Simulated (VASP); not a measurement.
Calculation: HSE06 screened hybrid, VASP's PBE PAW potentials (set 64) (plane waves; VASP).

VASP ran on this input.

INCAR:
```
ENCUT = 400
ALGO = Normal   # blocked Davidson
EDIFF = 1E-5
HFSCREEN = 0.2   # 1/Angstrom
SIGMA = 0.05
LREAL = Auto   # projection in real space or not
PREC = Normal
LHFCALC = .True.
LASPH = .True.   # aspherical one-centre terms
ISMEAR = 0   # Gaussian
NELM = 50   # most electronic steps
ISYM = 0
LCHARG = .False.
AEXX = 0.25
GGA = PE   # PBE
ISIF = 0
SYSTEM = Ga35N36
NELECT = 282.0
PRECFOCK = Fast
LWAVE = .False.
LMAXMIX = 4   # l cut-off of mixed one-centre charges
NELMIN = 4
```

**POSCAR**
```
Ga35N36
1
    4.8683178924    -8.4321738171     0.0000000000
    4.8683178924     8.4321738171     0.0000000000
    0.0000000000     0.0000000000    10.5562839808
Ga N
35 36
Direct
  0.2217969774   0.1107102194   0.2489946149
  0.1106100444   0.2210021985   0.9990619872
  0.2216909373   0.1101898204   0.7505511448
  0.1131478569   0.2213774852   0.5026439963
  0.2214685456   0.4441378903   0.2489137978
  0.1106237928   0.5560862607   0.9990123224
  0.2199842140   0.4429953275   0.7488205680
  0.1131943975   0.5582443873   0.5025968692
  0.2218005517   0.7778348810   0.2489659775
  0.1108541628   0.8886359143   0.9995553297
  0.2218286159   0.7776432242   0.7505543328
  0.1108663496   0.8887548767   0.4995213930
  0.5556860088   0.1112644619   0.2491515419
  0.4436598958   0.2209600221   0.9990615439
  0.5556507345   0.1108844635   0.7505515288
  0.4411495919   0.2214606134   0.5026028061
  0.5553808598   0.4440771339   0.2489628455
  0.4440990650   0.5552805282   0.9974459929
  0.5561967273   0.4430297345   0.7488999958
  0.5554595600   0.7782502657   0.2488525748
  0.4438238860   0.8892285872   0.9990422122
  0.5561658381   0.7790451783   0.7488367825
  0.4412124501   0.8862355081   0.5026145580
  0.8884551375   0.1112091648   0.2491480589
  0.7777277897   0.2221288334   0.0004642631
  0.8884782899   0.1108725457   0.7505883981
  0.7776746156   0.2222011874   0.5005690059
  0.8884224534   0.4440281721   0.2491122305
  0.7785201357   0.5560396967   0.9990226607
  0.8884698198   0.4438536339   0.7505862953
  0.7779016770   0.5583913883   0.5025835739
  0.8887994179   0.7778073977   0.2489937074
  0.7785076824   0.8891119636   0.9990403567
  0.8890982784   0.7776578149   0.7504959549
  0.7779836571   0.8861728259   0.5026562221
  0.2218663902   0.1108220569   0.4381150098
  0.1107393460   0.2217025272   0.1875886876
  0.2218614357   0.1104971152   0.9385006439
  0.1103220968   0.2207485959   0.6891453665
  0.1987573587   0.4326076049   0.4323644628
  0.1107030943   0.5557920418   0.1875258170
  0.2207183550   0.4435655855   0.9393296887
  0.1103817792   0.5556571504   0.6891513027
  0.2219031721   0.7776618979   0.4381578974
  0.1107923076   0.8887767415   0.1883786524
  0.2219655246   0.7778631907   0.9384412475
  0.1108842774   0.8884800952   0.6879982221
  0.5552434672   0.1109195875   0.4381047188
  0.4438625257   0.2216787047   0.1875802274
  0.5559101683   0.1111988550   0.9389517321
  0.4436105527   0.2207749981   0.6891120867
  0.5665978908   0.4327951483   0.4324510074
  0.4441359176   0.5555325872   0.1877962931
  0.5558597849   0.4435954694   0.9394440529
  0.4440778651   0.5549720201   0.7091407472
  0.5668626589   0.8008092702   0.4322874916
  0.4438446566   0.8890260016   0.1875387940
  0.5558933504   0.7786569853   0.9393620157
  0.4437603500   0.8889530175   0.6891366875
  0.8885053437   0.1108453946   0.4381154276
  0.7775358924   0.2221592349   0.1892775341
  0.8884799108   0.1111275811   0.9390002100
  0.7775612777   0.2219237801   0.6884138791
  0.8886137700   0.4444008077   0.4380670985
  0.7778743542   0.5557577045   0.1875785849
  0.8884993812   0.4439642876   0.9389951382
  0.7783982077   0.5556811430   0.6891004126
  0.8887735092   0.7777260639   0.4381464099
  0.7779322538   0.8889375065   0.1875323138
  0.8890230716   0.7777620991   0.9383468634
  0.7784046842   0.8889515425   0.6891328312
```

**KPOINTS**
```
Automatic mesh
0
Gamma
1 1 1
0 0 0
```

POTCAR, in this order: Ga N (PBE.64 set). Program: vasp_gam. Read from the step before: WAVECAR.

The resulting files:

**OSZICAR**
```
       N       E                     dE             d eps       ncg     rms          rms(c)
DAV:   1    -0.521442275075E+03   -0.52144E+03   -0.25493E+01   360   0.125E+01    0.103E+01
DAV:   2    -0.521280841416E+03    0.16143E+00   -0.21771E+00   495   0.426E+00    0.646E+00
DAV:   3    -0.521438974531E+03   -0.15813E+00   -0.13826E+00   429   0.206E+00    0.470E+00
DAV:   4    -0.521281790302E+03    0.15718E+00   -0.15936E+00   540   0.294E+00    0.287E+00
DAV:   5    -0.521318392484E+03   -0.36602E-01   -0.42182E-01   441   0.160E+00    0.186E+00
DAV:   6    -0.521338684769E+03   -0.20292E-01   -0.94420E-01   477   0.164E+00    0.200E+00
DAV:   7    -0.521288073448E+03    0.50611E-01   -0.51596E-01   513   0.177E+00    0.108E+00
DAV:   8    -0.521333235133E+03   -0.45162E-01   -0.37933E-01   414   0.114E+00    0.137E+00
DAV:   9    -0.521315011417E+03    0.18224E-01   -0.61062E-01   522   0.148E+00    0.133E+00
DAV:  10    -0.521307342234E+03    0.76692E-02   -0.28304E-01   504   0.118E+00    0.888E-01
DAV:  11    -0.521329442377E+03   -0.22100E-01   -0.36254E-01   432   0.102E+00    0.132E+00
DAV:  12    -0.521308705075E+03    0.20737E-01   -0.48479E-01   513   0.117E+00    0.105E+00
DAV:  13    -0.521313531937E+03   -0.48269E-02   -0.12381E-01   486   0.951E-01    0.782E-01
DAV:  14    -0.521330124830E+03   -0.16593E-01   -0.41762E-01   513   0.864E-01    0.133E+00
DAV:  15    -0.521299001688E+03    0.31123E-01   -0.27171E-01   522   0.112E+00    0.506E-01
DAV:  16    -0.521328763050E+03   -0.29761E-01   -0.12894E-01   432   0.504E-01    0.102E+00
DAV:  17    -0.521314146955E+03    0.14616E-01   -0.36427E-01   513   0.972E-01    0.985E-01
DAV:  18    -0.521308103932E+03    0.60430E-02   -0.58226E-02   522   0.771E-01    0.359E-01
DAV:  19    -0.521330299901E+03   -0.22196E-01   -0.24880E-01   495   0.488E-01    0.109E+00
DAV:  20    -0.521303606560E+03    0.26693E-01   -0.18640E-01   549   0.937E-01    0.403E-01
DAV:  21    -0.521324138966E+03   -0.20532E-01   -0.62033E-02   387   0.312E-01    0.818E-01
DAV:  22    -0.521317586343E+03    0.65526E-02   -0.29538E-01   486   0.802E-01    0.902E-01
DAV:  23    -0.521308544599E+03    0.90417E-02   -0.53982E-02   567   0.663E-01    0.218E-01
DAV:  24    -0.521327932095E+03   -0.19387E-01   -0.16870E-01   396   0.383E-01    0.973E-01
DAV:  25    -0.521307594125E+03    0.20338E-01   -0.19844E-01   540   0.813E-01    0.516E-01
DAV:  26    -0.521319167970E+03   -0.11574E-01   -0.30750E-02   450   0.352E-01    0.598E-01
DAV:  27    -0.521320688667E+03   -0.15207E-02   -0.21328E-01   504   0.609E-01    0.867E-01
DAV:  28    -0.521308294757E+03    0.12394E-01   -0.77425E-02   531   0.656E-01    0.147E-01
DAV:  29    -0.521324482023E+03   -0.16187E-01   -0.85876E-02   411   0.245E-01    0.770E-01
DAV:  30    -0.521312465551E+03    0.12016E-01   -0.15923E-01   549   0.662E-01    0.563E-01
DAV:  31    -0.521315402158E+03   -0.29366E-02   -0.18658E-02   468   0.400E-01    0.373E-01
DAV:  32    -0.521321908753E+03   -0.65066E-02   -0.14293E-01   504   0.413E-01    0.766E-01
DAV:  33    -0.521310117993E+03    0.11791E-01   -0.77343E-02   558   0.598E-01    0.197E-01
DAV:  34    -0.521321595578E+03   -0.11478E-01   -0.44311E-02   402   0.184E-01    0.630E-01
DAV:  35    -0.521315477569E+03    0.61180E-02   -0.14284E-01   522   0.574E-01    0.589E-01
DAV:  36    -0.521313707193E+03    0.17704E-02   -0.20115E-02   549   0.418E-01    0.217E-01
DAV:  37    -0.521321932209E+03   -0.82250E-02   -0.96195E-02   486   0.292E-01    0.697E-01
DAV:  38    -0.521311625435E+03    0.10307E-01   -0.88089E-02   549   0.573E-01    0.298E-01
DAV:  39    -0.521318918939E+03   -0.72935E-02   -0.19106E-02   414   0.201E-01    0.475E-01
DAV:  40    -0.521317762105E+03    0.11568E-02   -0.11249E-01   504   0.456E-01    0.593E-01
DAV:  41    -0.521312865709E+03    0.48964E-02   -0.28743E-02   567   0.438E-01    0.837E-02
DAV:  42    -0.521320862009E+03   -0.79963E-02   -0.53410E-02   396   0.176E-01    0.571E-01
DAV:  43    -0.521313723956E+03    0.71381E-02   -0.74456E-02   549   0.481E-01    0.343E-01
DAV:  44    -0.521317022165E+03   -0.32982E-02   -0.91820E-03   459   0.230E-01    0.329E-01
DAV:  45    -0.521318639799E+03   -0.16176E-02   -0.79660E-02   513   0.338E-01    0.538E-01
DAV:  46    -0.521313435186E+03    0.52046E-02   -0.30487E-02   558   0.402E-01    0.845E-02
DAV:  47    -0.521319597249E+03   -0.61621E-02   -0.30071E-02   411   0.128E-01    0.477E-01
DAV:  48    -0.521315275855E+03    0.43214E-02   -0.67826E-02   540   0.419E-01    0.375E-01
DAV:  49    -0.521315848092E+03   -0.57224E-03   -0.75350E-03   531   0.254E-01    0.209E-01
DAV:  50    -0.521318948634E+03   -0.31005E-02   -0.54048E-02   495   0.243E-01
   1 F= -.52131895E+03 E0= -.52131895E+03  d E =-.792586E-11
```

**OUTCAR**
```
------------------------ aborting loop EDIFF was not reached (unconverged)  ----------------------------
  volume of cell :      866.68
      direct lattice vectors                 reciprocal lattice vectors
     4.868317892 -8.432173817  0.000000000     0.102704879 -0.059296690  0.000000000
     4.868317892  8.432173817  0.000000000     0.102704879  0.059296690  0.000000000
     0.000000000  0.000000000 10.556283981     0.000000000  0.000000000  0.094730305
  FREE ENERGIE OF THE ION-ELECTRON SYSTEM (eV)
  ---------------------------------------------------
  free  energy   TOTEN  =      -521.3189486345 eV

  energy  without entropy=     -521.3189486345  energy(sigma->0) =     -521.31894863

  exchange ACFDT corr.  =         0.00000000  see jH, gK, PRB 81, 115126
```
(Selected blocks of OUTCAR.)

File stdout:
```
...
DAV:  31    -0.521315402158E+03   -0.29366E-02   -0.18658E-02   468   0.400E-01    0.373E-01
DAV:  32    -0.521321908753E+03   -0.65066E-02   -0.14293E-01   504   0.413E-01    0.766E-01
DAV:  33    -0.521310117993E+03    0.11791E-01   -0.77343E-02   558   0.598E-01    0.197E-01
DAV:  34    -0.521321595578E+03   -0.11478E-01   -0.44311E-02   402   0.184E-01    0.630E-01
DAV:  35    -0.521315477569E+03    0.61180E-02   -0.14284E-01   522   0.574E-01    0.589E-01
DAV:  36    -0.521313707193E+03    0.17704E-02   -0.20115E-02   549   0.418E-01    0.217E-01
DAV:  37    -0.521321932209E+03   -0.82250E-02   -0.96195E-02   486   0.292E-01    0.697E-01
DAV:  38    -0.521311625435E+03    0.10307E-01   -0.88089E-02   549   0.573E-01    0.298E-01
DAV:  39    -0.521318918939E+03   -0.72935E-02   -0.19106E-02   414   0.201E-01    0.475E-01
DAV:  40    -0.521317762105E+03    0.11568E-02   -0.11249E-01   504   0.456E-01    0.593E-01
DAV:  41    -0.521312865709E+03    0.48964E-02   -0.28743E-02   567   0.438E-01    0.837E-02
DAV:  42    -0.521320862009E+03   -0.79963E-02   -0.53410E-02   396   0.176E-01    0.571E-01
DAV:  43    -0.521313723956E+03    0.71381E-02   -0.74456E-02   549   0.481E-01    0.343E-01
DAV:  44    -0.521317022165E+03   -0.32982E-02   -0.91820E-03   459   0.230E-01    0.329E-01
DAV:  45    -0.521318639799E+03   -0.16176E-02   -0.79660E-02   513   0.338E-01    0.538E-01
DAV:  46    -0.521313435186E+03    0.52046E-02   -0.30487E-02   558   0.402E-01    0.845E-02
DAV:  47    -0.521319597249E+03   -0.61621E-02   -0.30071E-02   411   0.128E-01    0.477E-01
DAV:  48    -0.521315275855E+03    0.43214E-02   -0.67826E-02   540   0.419E-01    0.375E-01
DAV:  49    -0.521315848092E+03   -0.57224E-03   -0.75350E-03   531   0.254E-01    0.209E-01
DAV:  50    -0.521318948634E+03   -0.31005E-02   -0.54048E-02   495   0.243E-01

 -----------------------------------------------------------------------------
|                                                                             |
|           W    W    AA    RRRRR   N    N  II  N    N   GGGG   !!!           |
|           W    W   A  A   R    R  NN   N  II  NN   N  G    G  !!!           |
|           W    W  A    A  R    R  N N  N  II  N N  N  G       !!!           |
|           W WW W  AAAAAA  RRRRR   N  N N  II  N  N N  G  GGG   !            |
|           WW  WW  A    A  R   R   N   NN  II  N   NN  G    G                |
|           W    W  A    A  R    R  N    N  II  N    N   GGGG   !!!           |
|                                                                             |
|     The electronic self-consistency was not achieved in the given           |
|     number of steps (NELM). The forces and other quantities evaluated       |
|     might not be reliable so examine the results carefully. If you find     |
|     spurious results, we suggest increasing NELM, if you were close to      |
|     convergence or switching to a different ALGO or adjusting the           |
|     density mixing parameters otherwise.                                    |
|                                                                             |
 -----------------------------------------------------------------------------

   1 F= -.52131895E+03 E0= -.52131895E+03  d E =-.792586E-11
```

Convergence was not reached.

The cell is charged, with a uniform compensating background. The supercell is sampled at Γ alone, which is coarse: total energies, pressure and levels can be off, energies of defects by several tenths of an eV.

The cell is a supercell with a defect, built from GaN (wurtzite): vac_Ga, charge +3. The cell's shape comes from a PBE relaxation. The run is not spin-polarised, so no state with unpaired spins was tried.
